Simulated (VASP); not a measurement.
Consider the following.

```
MgSe
1.0
    4.25390     0.00000     0.00000
   -2.12695     3.68399     0.00000
    0.00000     0.00000     6.86333
Mg Se
2 2
Direct
  0.66667   0.33333   0.49814
  0.33333   0.66667   0.99814
  0.66667   0.33333   0.87686
  0.33333   0.66667   0.37686
```

These are PBE GGA, VASP's PBE PAW potentials (set 64) (plane waves; VASP) values and carry that method's errors. Settings: 400 eV cut-off, 4×4×4 Γ-centred mesh, Gaussian smearing of 0.050 eV, potentials Mg Se.

Question: Estimate the energy per atom (σ→0).

Answer: 
```json
{
 "energy per atom (σ→0)": "-3760 meV/atom"
}
```

The absolute energy has meaning only against runs of the same code, potentials and settings.

The structure comes from a computed database's MgSe entry (P6_3mc); how it stands against other phases isn't given here. It was relaxed first. The k-mesh is coarse (spacing up to 0.43 per Å, 2π included), so the numbers may not be converged in it.
